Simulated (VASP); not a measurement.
VASP runs on Tc (hcp) share one base input (PBE GGA, plane waves, VASP's PBE PAW potentials (set 64)) and change the settings named in each case.

INCAR:
```
SYSTEM = Tc
PREC = Accurate
ENCUT = 400
EDIFF = 1E-6
NELM = 100
ALGO = Normal
LREAL = .FALSE.
LASPH = .TRUE.
ISMEAR = 1
SIGMA = 0.1
GGA = PE
LMAXMIX = 4
LWAVE = .FALSE.
LCHARG = .FALSE.
ISIF = 2
```

### POSCAR
```
Tc
1
    1.3904340000    -2.3702270000     0.0000000000
    1.3904340000     2.3702270000     0.0000000000
    0.0000000000     0.0000000000     4.5128720000
Tc
2
Direct
  0.3333330000   0.6666670000   0.2500000000
  0.6933270000   0.3599930000   0.7500000000
```

### KPOINTS
```
kpoints
0
gamma
  14 14 7
```

POTCAR, in this order: Tc_pv (PBE.64 set). Program: vasp_std.

```csv
change,E(σ→0) (eV/atom),pressure (GPa),largest force (eV/Å),−TS (eV)
base run,-10.3296,-9.81,0.212,0.0007
"ISMEAR = 0, SIGMA = 0.2",-10.3289,-9.69,0.215,-0.0387
"ISMEAR = -1, SIGMA = 0.02",-10.3296,-9.81,0.212,-0.0021
SIGMA = 0.02,-10.3296,-9.83,0.212,0.0000
"ISMEAR = 2, SIGMA = 0.3",-10.3294,-9.85,0.214,0.0050
"ISMEAR = -1, SIGMA = 0.01",-10.3296,-9.82,0.212,-0.0004
"ISMEAR = 0, SIGMA = 0.01",-10.3296,-9.83,0.212,-0.0001
"ISMEAR = -5, SIGMA removed",-10.3280,-9.70,0.202,0.0000
"ISMEAR = -4, SIGMA removed",(withheld),(withheld),(withheld),0.0000
```

Question: What belongs in the gaps?

Answer: 
- ISMEAR = -4, SIGMA removed, E(σ→0) (eV/atom): -10.3029
- ISMEAR = -4, SIGMA removed, pressure (GPa): -9.30
- ISMEAR = -4, SIGMA removed, largest force (eV/Å): 0.199

Left out are runs that ran out of time, are held back, or changed the cell or the kind of run, fixed moments of cells without a moment, rows past the twelfth, gaps on odd meshes, pressures of charged cells and columns that move by less than the noise.

The compound is Tc in the hcp structure. The cell was not relaxed at this level, it is distorted from the ideal structure. ISMEAR = -4 is the tetrahedron method without Blöchl's corrections: its higher energy is mostly an error of the finite k-mesh, which shrinks on denser meshes, and no property of Tc. In metals, forces and pressures from ISMEAR = -5 are inexact, as with Blöchl's corrections the energy is not variational in the partial occupations. Without them (-4) it is, and what is off there comes from the finite k-mesh.
